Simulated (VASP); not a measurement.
# KZrTe3 (Pm-3m) in VASP: further runs

KZrTe3 is run at these levels: PBEsol; tasks: single point.

Everything below comes from runs of VASP 6.6.1. Logs are shortened: lines on timing, memory, paths and dates and some standing lists are left out, and cuts for length are marked.

## Step 1: The cell of the first run

Symmetry: Pm-3m, No. 221, cubic system. The conventional cell has a = 5.639 Å, b = 5.639 Å, c = 5.639 Å, α = 90.00°, β = 90.00°, γ = 90.00°. Within 5.2 Å of K (site symmetry m-3m) lie 12 Te at 3.99 Å and 8 Zr at 4.88 Å. Zr (site symmetry m-3m) has 6 Te at 2.82 Å within 3.7 Å. Within 3.7 Å of Te (site symmetry 4/mmm) lie 2 Zr at 2.82 Å.

## Step 2: Single point, PBEsol

INCAR reads:

```
ALGO = Normal
EDIFF = 1E-6
ENCUT = 500
GGA = PS
GGA_COMPAT = False
ISIF = 2
ISMEAR = -1
LASPH = True
LCHARG = False
LREAL = False
LWAVE = False
NBANDS = 28
NELM = 120
PREC = Accurate
SIGMA = 0.1
```

KPOINTS reads:

```
k-points
0
Gamma
  3 3 3
```

POSCAR reads:

```
KZrTe3
1.0
    5.6393322015      0.0000000000      0.0000000000
    0.0000000000      5.6393322015      0.0000000000
    0.0000000000      0.0000000000      5.6393322015
K Zr Te
1 1 3
Direct
    0.0000000000      0.0000000000      0.0000000000
    0.5000000000      0.5000000000      0.5000000000
    0.5000000000      0.5000000000      0.0000000000
    0.0000000000      0.5000000000      0.5000000000
    0.5000000000      0.0000000000      0.5000000000
```

Potentials or basis: VASP PAW PBE potentials, release 64 (K_sv, Zr_sv, Te).

Run with:

```bash
$ cat potpaw_PBE.64/K_sv/POTCAR potpaw_PBE.64/Zr_sv/POTCAR potpaw_PBE.64/Te/POTCAR > POTCAR
$ mpirun -np 1 vasp_std > vasp.out
```

OUTCAR:

```text
EDIFF = 1E-6
   ENCUT = 500
   GGA = PS
   ISIF = 2
   ISMEAR = -1
   LASPH = True
   LREAL = False
   NELM = 120
   PREC = Accurate

 ion  position               nearest neighbor table
   1  0.000  0.000  0.000-
   2  0.500  0.500  0.500-   3 2.82   4 2.82   5 2.82   3 2.82   5 2.82   4 2.82
   3  0.500  0.500  0.000-   2 2.82   2 2.82
   4  0.000  0.500  0.500-   2 2.82   2 2.82
   5  0.500  0.000  0.500-   2 2.82   2 2.82

  LATTYP: Found a simple cubic cell.
 ALAT       =     5.6393322015

  Lattice vectors:

 A1 = (   5.6393322015,   0.0000000000,   0.0000000000)
 A2 = (   0.0000000000,   5.6393322015,   0.0000000000)
 A3 = (   0.0000000000,   0.0000000000,   5.6393322015)

Analysis of symmetry for initial positions (statically):
=====================================================================
 Subroutine PRICEL returns:
 Original cell was already a primitive cell.

 Routine SETGRP: Setting up the symmetry group for a
 simple cubic supercell.

 Subroutine GETGRP returns: Found 48 space group operations
 (whereof 48 operations were pure point group operations)
 out of a pool of 48 trial point group operations.

The static configuration has the point symmetry O_h .

Analysis of symmetry for dynamics (positions and initial velocities):
=====================================================================
 Subroutine PRICEL returns:
 Original cell was already a primitive cell.

 Routine SETGRP: Setting up the symmetry group for a
 simple cubic supercell.

 Subroutine GETGRP returns: Found 48 space group operations
 (whereof 48 operations were pure point group operations)
 out of a pool of 48 trial point group operations.

The dynamic configuration has the point symmetry O_h .

 Subroutine INISYM returns: Found 48 space group operations
 (whereof 48 operations are pure point group operations),
 and found     1 'primitive' translations

----------------------------------------------------------------------------------------

                                     Primitive cell

  volume of cell :     179.3424

  direct lattice vectors                    reciprocal lattice vectors
     5.639332202  0.000000000  0.000000000     0.177325961  0.000000000  0.000000000
     0.000000000  5.639332202  0.000000000     0.000000000  0.177325961  0.000000000
     0.000000000  0.000000000  5.639332202     0.000000000  0.000000000  0.177325961

  length of vectors
     5.639332202  5.639332202  5.639332202     0.177325961  0.177325961  0.177325961

  position of ions in fractional coordinates (direct lattice)
     0.000000000  0.000000000  0.000000000
     0.500000000  0.500000000  0.500000000
     0.500000000  0.500000000  0.000000000
     0.000000000  0.500000000  0.500000000
     0.500000000  0.000000000  0.500000000

  ion indices of the primitive-cell ions
   primitive index   ion index
                 1           1
                 2           2
                 3           3
                 4           4
                 5           5

----------------------------------------------------------------------------------------

 KPOINTS: k-points

Automatic generation of k-mesh.
 Grid dimensions read from file:
 generate k-points for:    3    3    3

 Generating k-lattice:

  Cartesian coordinates                     Fractional coordinates (reciprocal lattice)
     0.059108654  0.000000000  0.000000000     0.333333333  0.000000000  0.000000000
     0.000000000  0.059108654  0.000000000     0.000000000  0.333333333  0.000000000
     0.000000000  0.000000000  0.059108654     0.000000000  0.000000000  0.333333333

  Length of vectors
     0.059108654  0.059108654  0.059108654

  Shift w.r.t. Gamma in fractional coordinates (k-lattice)
     0.000000000  0.000000000  0.000000000

 Subroutine IBZKPT returns following result:
 ===========================================

 Found      4 irreducible k-points:

 Following reciprocal coordinates:
            Coordinates               Weight
  0.000000  0.000000  0.000000      1.000000
  0.333333  0.000000  0.000000      6.000000
  0.333333  0.333333  0.000000     12.000000
  0.333333  0.333333  0.333333      8.000000
   k-points           NKPTS =      4   k-points in BZ     NKDIM =      4   number of bands    NBANDS=     28
   number of dos      NEDOS =    301   number of ions     NIONS =      5
   total plane-waves  NPLWV =  74088
   dimension x,y,z NGX =    42 NGY =   42 NGZ =   42
   dimension x,y,z NGXF=    84 NGYF=   84 NGZF=   84
   ions per type =               1   1   3
   NGX,Y,Z   is equivalent  to a cutoff of  12.38, 12.38, 12.38 a.u.
   NGXF,Y,Z  is equivalent  to a cutoff of  24.76, 24.76, 24.76 a.u.
 SYSTEM =  unknown system
   PREC   = accura    normal or accurate (medium, high low for compatibility)
   ISTART =      0    job   : 0-new  1-cont  2-samecut
   ICHARG =      2    charge: 1-file 2-atom 10-const
   ISPIN  =      1    spin polarized calculation?
   LNONCOLLINEAR =      F non collinear calculations
   LSORBIT =      F    spin-orbit coupling
   LASPH  =      T    aspherical Exc in radial PAW
   ENCUT  =  500.0 eV  36.75 Ry    6.06 a.u.  10.28 10.28 10.28*2*pi/ulx,y,z
   NELM   =    120;   NELMIN=  2; NELMDL= -5     # of ELM steps
   EDIFF  = 0.1E-05   stopping-criterion for ELM
   LREAL  =      F    real-space projection
[... 7 lines left out ...]
   TEBEG  =    0.0;   TEEND  =   0.0 temperature during run
   PSTRESS=    0.0 pullay stress
   NELECT =      39.0000    total number of electrons
   NUPDOWN=      -1.0000    fix difference up-down
   EMIN   =  10.00;   EMAX   =-10.00  energy-range for DOS
   EFERMI =   0.00;   METHOD = LEGACY
   ISMEAR =    -1;   SIGMA  =   0.10  broadening in eV -4-tet -1-fermi 0-gaus
   EFERMI_NEDOS =   21; number of points for ismear=-14 and -15
   IALGO  =     38    algorithm
   IMIX   =      4    mixing-type and parameters
     AMIX     =   0.40;   BMIX     =  1.00
     AMIX_MAG =   1.60;   BMIX_MAG =  1.00
  volume/ion in A,a.u.               =      35.87       242.05
  Fermi-wavevector in a.u.,A,eV,Ry     =   0.984469  1.860377 13.186482  0.969179
  Thomas-Fermi vector in A             =   2.115704
   LORBIT       =      0    0 simple, 1 ext, 2 COOP (PROOUT), +10 PAW based schemes
   GGA     = PS    functional components
   LHFCALC =     F    Hartree Fock is set to
   AEXX    =    0.0000 exact exchange contribution
   IVDW    =     0    specifies the selected vdW correction
   LEPSILON=     F    determine dielectric tensor
   LRPA    =     F    only Hartree local field effects (RPA)
 non-spin polarized calculation
  energy-cutoff  :      500.00
  volume of cell :      179.34
 maximum number of plane-waves:      4558
 NGX is ok and might be reduce to    42
   NGX = 21   NGY = 21   NGZ = 21

 number of electron      39.0000005 magnetization

 Free energy of the ion-electron system (eV)
  ---------------------------------------------------
  ext. energy  EPLUGINS =         0.00000000
  ---------------------------------------------------
  free energy    TOTEN  =       -24.05331894 eV

  energy without entropy =      -23.83244184  energy(sigma->0) =      -23.94288039

 E-fermi :   3.7786     XC(G=0):  -8.5846

 val. band max:        3.7489543672   @ k =   0.0000   0.0000   0.0000
 cond. band min:       3.8570875206   @ k =   0.0000   0.0000   0.0000
 fundamental gap:      0.1081331534
 Fermi energy:         3.7786340413

 k-point     1 :       0.0000    0.0000    0.0000
  band No.  band energies     occupation
      1     -45.7472      2.00000
      2     -26.5216      2.00000
      3     -23.8263      2.00000
      4     -23.8263      2.00000
      5     -23.8263      2.00000
      6     -10.0607      2.00000
      7     -10.0607      2.00000
      8     -10.0607      2.00000
      9      -7.6062      2.00000
     10      -6.4631      2.00000
     11      -6.4631      2.00000
     12       0.6734      2.00000
     13       0.6734      2.00000
     14       0.6734      2.00000
     15       2.9660      1.99941
     16       2.9660      1.99941
     17       2.9660      1.99941
     18       3.7490      1.14732
     19       3.7490      1.14732
     20       3.7490      1.14732
     21       3.8571      0.62669
     22       3.8571      0.62669
     23       3.8571      0.62669
     24       5.5632      0.00000
     25       5.5632      0.00000
     26       6.0567      0.00000
     27       7.7327      0.00000
     28       7.7327      0.00000

 k-point     2 :       0.3333    0.0000    0.0000
  band No.  band energies     occupation
      1     -45.7473      2.00000
      2     -26.5216      2.00000
      3     -23.8261      2.00000
      4     -23.8260      2.00000
      5     -23.8260      2.00000
      6     -10.0738      2.00000
      7     -10.0598      2.00000
      8     -10.0598      2.00000
      9      -7.3472      2.00000
     10      -6.5272      2.00000
     11      -6.4496      2.00000
     12       0.1952      2.00000
     13       0.9019      2.00000
     14       0.9019      2.00000
     15       1.9024      2.00000
     16       1.9024      2.00000
     17       2.0547      2.00000
     18       2.5817      1.99999
     19       3.4669      1.91522
     20       3.4669      1.91522
     21       3.8934      0.48177
     22       5.4763      0.00000
     23       5.4763      0.00000
     24       5.6038      0.00000
     25       6.3207      0.00000
     26       7.4194      0.00000
     27       8.2537      0.00000
     28       9.1018      0.00000

 k-point     3 :       0.3333    0.3333    0.0000
  band No.  band energies     occupation
      1     -45.7475      2.00000
      2     -26.5215      2.00000
      3     -23.8257      2.00000
      4     -23.8257      2.00000
      5     -23.8256      2.00000
      6     -10.0707      2.00000
      7     -10.0685      2.00000
      8     -10.0589      2.00000
      9      -7.0943      2.00000
     10      -6.5064      2.00000
     11      -6.4884      2.00000
     12      -0.1893      2.00000
     13       0.5834      2.00000
     14       0.6882      2.00000
     15       1.1226      2.00000
     16       1.7682      2.00000
     17       2.3014      2.00000
     18       2.3295      2.00000
     19       2.4044      2.00000
     20       3.7436      1.17363
     21       5.4511      0.00000
     22       5.4568      0.00000
     23       5.4800      0.00000
     24       5.9316      0.00000
     25       8.0992      0.00000
     26       8.2975      0.00000
     27       8.7768      0.00000
     28       9.1891      0.00000

 k-point     4 :       0.3333    0.3333    0.3333
  band No.  band energies     occupation
      1     -45.7477      2.00000
      2     -26.5214      2.00000
      3     -23.8254      2.00000
      4     -23.8254      2.00000
      5     -23.8254      2.00000
      6     -10.0679      2.00000
      7     -10.0656      2.00000
      8     -10.0656      2.00000
      9      -6.8329      2.00000
     10      -6.4948      2.00000
     11      -6.4948      2.00000
     12      -0.6065      2.00000
     13       0.5999      2.00000
     14       0.5999      2.00000
     15       0.6004      2.00000
     16       0.8583      2.00000
     17       0.8583      2.00000
     18       3.6364      1.61144
     19       3.6364      1.61144
     20       3.8905      0.49249
     21       5.3982      0.00000
     22       5.5715      0.00000
     23       5.5715      0.00000
     24       7.0996      0.00000
     25       8.3817      0.00000
     26       8.3817      0.00000
     27       9.0881      0.00000
     28       9.4672      0.00000

------------------------ aborting loop because EDIFF is reached ----------------------------------------

  FORCE on cell =-STRESS in cart. coord.  units (eV):
  Direction    XX          YY          ZZ          XY          YZ          ZX
  --------------------------------------------------------------------------------------
  -------------------------------------------------------------------------------------
  Total       -0.0584159     -0.0584159     -0.0584159      0.0000000      0.0000000     -0.0000000
  in kB       -0.5218653     -0.5218653     -0.5218653      0.0000000      0.0000000     -0.0000000
  external PRESSURE =      -0.5218653 kB  Pullay stress =       0.0000000 kB

 VOLUME and BASIS-vectors are now :
 -----------------------------------------------------------------------------
  energy-cutoff  :      500.00
  volume of cell :      179.34
      direct lattice vectors                 reciprocal lattice vectors
     5.639332202  0.000000000  0.000000000     0.177325961  0.000000000  0.000000000
     0.000000000  5.639332202  0.000000000     0.000000000  0.177325961  0.000000000
     0.000000000  0.000000000  5.639332202     0.000000000  0.000000000  0.177325961

 POSITION                                       TOTAL-FORCE (eV/Angst)
 -----------------------------------------------------------------------------------
      0.00000      0.00000      0.00000         0.000000      0.000000      0.000000
      2.81967      2.81967      2.81967         0.000000      0.000000      0.000000
      2.81967      2.81967      0.00000         0.000000      0.000000      0.000000
      0.00000      2.81967      2.81967         0.000000      0.000000      0.000000
      2.81967      0.00000      2.81967         0.000000      0.000000      0.000000
 -----------------------------------------------------------------------------------
    total drift:                                0.000000     -0.000000     -0.000000

  FREE ENERGIE OF THE ION-ELECTRON SYSTEM (eV)
  ---------------------------------------------------
  free  energy   TOTEN  =       -24.0533189441 eV

  energy  without entropy=      -23.8324418436  energy(sigma->0) =      -23.94288039
```

It took 37 s on 1 thread of Intel Xeon 8481C, shared host; peak memory 0.25 GiB.

What came out:

```yaml
Free_energy: -24.0533 eV
Pressure: -0.1 GPa
Band_gap_on_the_k_mesh: zero (an odd number of electrons rules out a gap without spin polarisation)
```

Levels at points of the mesh, in eV from the Fermi level:
| k point | band 18 | band 19 | band 20 | band 21 | band 22 | band 23 |
| --- | --- | --- | --- | --- | --- | --- |
| (0.00, 0.00, 0.00) | -0.03 | -0.03 | -0.03 | 0.08 | 0.08 | 0.08 |

Caveat: the k points lie up to 0.37 Å⁻¹ apart, too coarse for converged energies and pressures of a metal; the PAW data sets were made with another functional, which shifts forces and pressure a little; spin-orbit coupling is left out, which moves the levels of the heavy elements; an odd number of electrons without spin polarisation forces a metal; a magnetic or distorted state may lie lower.

## Step 3: Single point, PBEsol

This run uses another cell than the first one, of 35.51 Å³/atom.

INCAR reads:

```
PREC = Accurate
ENCUT = 500
EDIFF = 1E-6
ISMEAR = -1
SIGMA = 0.1
LREAL = False
LASPH = True
NELM = 120
ALGO = Normal
ISIF = 2
LWAVE = False
LCHARG = False
GGA = PS
NBANDS = 28
GGA_COMPAT = False
```

KPOINTS reads:

```
regular mesh
0
Gamma
  3 3 3
```

POSCAR, as its differences from that of step 2:

```diff
@@ -2,5 +2,5 @@
 1.0
-    5.6393322015      0.0000000000      0.0000000000
-    0.0000000000      5.6393322015      0.0000000000
-    0.0000000000      0.0000000000      5.6393322015
+    5.6206587794      0.0000000000      0.0000000000
+    0.0000000000      5.6206587794      0.0000000000
+    0.0000000000      0.0000000000      5.6206587794
 K Zr Te
```

Potentials or basis: VASP PAW PBE potentials, release 64 (K_sv, Zr_sv, Te).

Run with:

```bash
$ cat potpaw_PBE.64/K_sv/POTCAR potpaw_PBE.64/Zr_sv/POTCAR potpaw_PBE.64/Te/POTCAR > POTCAR
$ mpirun -np 1 vasp_std > vasp.out
```

Wall time 32 s (1 thread of Intel Xeon 8481C, shared host); peak memory 0.25 GiB.

It converged, with:

```
Free energy            : -24.0515 eV
Pressure               : 0.4 GPa
Band gap on the k mesh : zero (an odd number of electrons rules out a gap without spin polarisation)
```

Levels at points of the mesh, in eV from the Fermi level:
```
           k point  band 17  band 18  band 19  band 20  band 21  band 22  band 23  band 24
(0.00, 0.00, 0.00)    -0.82    -0.02    -0.02    -0.02     0.07     0.07     0.07     1.82
```

Caveat: the k points lie up to 0.37 Å⁻¹ apart, too coarse for converged energies and pressures of a metal; the PAW data sets were made with another functional, which shifts forces and pressure a little; spin-orbit coupling is left out, which moves the levels of the heavy elements; an odd number of electrons without spin polarisation forces a metal; a magnetic or distorted state may lie lower.

[end of part 1 of 2]

The gap in the log of VASP goes by the Fermi energy; the results here count the filled bands.